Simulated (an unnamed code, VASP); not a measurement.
# C ((4,1) C nanotube) in two plane-wave programs, part 3 of 3

Wanted: the spread between two codes on one cell, functional and k mesh. Of the first pair: The structure shown is the start of the unnamed-code relaxation below; VASP solves that cell, so the two are compared at the walk's first step.

VASP 6.6.1 and the unnamed code.

So far. Step 4 (Differences): The forces differ by 22 meV/Å r.m.s., which is 1.8 % of the r.m.s. force of 1.227 eV/Å (both taken over all components).

## (5) the unnamed code: relaxation, PBE

This run makes the geometry at which the two programs are then compared.

The structure compared here is the end of the unnamed-code relaxation.

This is the run of step 2 again, met here at its other cell.

## (6) VASP: single point, PBE, cell relaxed in part, pair 2

The same cell, functional, mesh and smearing now go to VASP, with its own data sets.

The input, INCAR:

```
SYSTEM = C
PREC = Accurate
ENCUT = 600
EDIFF = 1E-06
NELM = 120
ISMEAR = -1
SIGMA = 0.05
LREAL = .FALSE.
ALGO = Normal
GGA = PE
NBANDS = 76
LORBIT = 11
LWAVE = .FALSE.
LCHARG = .FALSE.
ISIF = 2
LASPH = .TRUE.
GGA_COMPAT = .FALSE.
KPAR = 4
```

The input, POSCAR:

```
C
1.0
   10.3880000000      0.0000000000      0.0000000000
    0.0000000000     10.3780000000      0.0000000000
    0.0000000000      0.0000000000      6.5008324045
C
28
Direct
    0.4093395402      0.6571441276      0.9987610402
    0.6812766572      0.4999814848      0.0012324329
    0.3267387770      0.4464940024      0.0701931765
    0.5403290848      0.6769050403      0.0726629763
    0.3366423852      0.5787210748      0.1440952243
    0.5135245614      0.3190148879      0.1416239098
    0.3869462755      0.3581001079      0.2155276824
    0.6792488353      0.4729225701      0.2130529802
    0.5662351356      0.6689048611      0.2844769367
    0.6130245000      0.3581026576      0.2869570363
    0.3501970003      0.6022216982      0.3559014805
    0.6633232544      0.5787291788      0.3583815231
    0.3670761902      0.3765554547      0.4273286173
    0.4596343308      0.6769016742      0.4298049836
    0.3186885993      0.4999806770      0.5012324329
    0.5906257163      0.3428180342      0.4987610402
    0.4596361717      0.3230571216      0.5726629763
    0.6732264795      0.5534681595      0.5701931765
    0.4864406951      0.6809472739      0.6416239098
    0.6633228713      0.4212410870      0.6440952243
    0.3207164212      0.5270395917      0.7130529802
    0.6130189810      0.6418620539      0.7155276824
    0.3869407565      0.6418595042      0.7869570363
    0.4337301209      0.3310573007      0.7844769367
    0.3366420021      0.4212329830      0.8583815231
    0.6497682562      0.3977404637      0.8559014805
    0.5403309257      0.3230604877      0.9298049836
    0.6328890663      0.6234067071      0.9273286173
```

The input, KPOINTS:

```
Automatic mesh
0
Gamma
1 1 13
0 0 0
```

The projector-augmented-wave data sets are C (PBE family, release 64).

Command:

```
$ mpirun -np 4 vasp_std
```

The log of the run:

```text
[banner, memory and clock lines left out]
running    4 mpi-ranks, on    1 nodes
[...]
[... a notice as in an earlier step ...]

 LDA part: xc-table for (Slater+PW92), standard interpolation
 POSCAR, INCAR and KPOINTS ok, starting setup
[...]
entering main loop
       N       E                     dE             d eps       ncg     rms          rms(c)
DAV:   1     0.945861525921E+03    0.94586E+03   -0.50292E+04  1072   0.134E+03
DAV:   2    -0.111068289167E+03   -0.10569E+04   -0.10112E+04  1560   0.295E+02
DAV:   3    -0.253193410916E+03   -0.14213E+03   -0.14043E+03  1296   0.111E+02
DAV:   4    -0.257548152922E+03   -0.43547E+01   -0.43360E+01  1296   0.234E+01
[...]
DAV:  18    -0.241836614543E+03   -0.41227E-05   -0.63070E-07   804   0.221E-03    0.703E-04
DAV:  19    -0.241836616028E+03   -0.14852E-05   -0.12310E-07   720   0.105E-03    0.213E-04
DAV:  20    -0.241836616879E+03   -0.85044E-06   -0.85563E-08   740   0.690E-04
   1 F= -.24183662E+03 E0= -.24182455E+03  d E =-.241404E-01
```

From OUTCAR (step 6):

```text
  Total       -0.0839832     -0.0860578      0.4531131     -0.0003383      0.0000000      0.0000000
  in kB       -0.1919942     -0.1967371      1.0358637     -0.0007734      0.0000000      0.0000000
  external PRESSURE =       0.2157108 kB  Pullay stress =       0.0000000 kB

 POSITION                                       TOTAL-FORCE (eV/Angst)
 -----------------------------------------------------------------------------------
      4.25222      6.81984      6.49278        -0.010622      0.022174      0.001029
      7.07710      5.18881      0.00801         0.024664      0.002270     -0.001403
      3.39416      4.63371      0.45631        -0.024351     -0.004985      0.001238
      5.61294      7.02492      0.47237         0.003585      0.024782     -0.001344
      3.49704      6.00597      0.93674        -0.023037      0.008917     -0.001295
      5.33449      3.31074      0.92067        -0.000546     -0.024818      0.001625
      4.01960      3.71636      1.40111        -0.013732     -0.021034     -0.001110
      7.05604      4.90799      1.38502         0.023972     -0.006008      0.001552
      5.88205      6.94189      1.84934         0.011016      0.021798      0.001366
      6.36810      3.71639      1.86546         0.017443     -0.017845     -0.001157
      3.63785      6.24986      2.31366        -0.019102      0.015771      0.001076
      6.89060      6.00605      2.32978         0.020705      0.012595     -0.001460
      3.81319      3.90789      2.77799        -0.019805     -0.015299      0.001236
      4.77468      7.02489      2.79409        -0.007594      0.023462     -0.001352
[...]
-----------------------------------------------------------------------------------
    total drift:                                0.000000     -0.000002     -0.000089

  FREE ENERGIE OF THE ION-ELECTRON SYSTEM (eV)
  ---------------------------------------------------
  free  energy   TOTEN  =      -241.8366168788 eV

  energy  without entropy=     -241.8124764723  energy(sigma->0) =     -241.82454668

[... 1 part as in an earlier step ...]

[... 2 further parts left out ...]
[key lines of the parts left out:]
E-fermi :  -1.6011
```

## (7) Side by side

What differs besides the data sets and the points named for the pairs above, as far as they apply: the cutoff is 420 eV in the unnamed code and 600 eV in VASP; the unnamed code's pressure holds a Pulay correction, VASP's none. Total energies have different zeros and are not compared.

Compared:

```tsv
quantity	unnamed code	VASP	difference
pressure (GPa)	-0.01	0.02	-0.03
```

The largest component of a force difference here is 25 meV/Å.

## (8) Results

* r.m.s. force difference (single point, PBE, start cell, pair 1): 1.8 % of the r.m.s. force
* r.m.s. force difference (single point, PBE, cell relaxed in part, pair 2): 15 meV/Å

The r.m.s. force difference is 15 meV/Å (single point, PBE, cell relaxed in part, pair 2), beyond the 12 meV/Å picked in this series as the mark of a large difference. What causes the difference of the single point, PBE, cell relaxed in part, pair 2 pair stays open here. How closely two codes agree says nothing of how well the functional describes the real material.

[Lines on the potential files, build, host, timing and source positions are cut from VASP's logs without a mark.]

[Logs are printed without paths, hosts, clocks, repeated set-up lines and the standing remarks that a program may print on its own settings, such as how far it seeks lower states.]

[Hosts, paths, dates, database ids (printed as entryN), source tags and the programs' standing remarks are cut or masked in the printed files.]

[VASP runs that did not converge can be left out without a line of their own.]
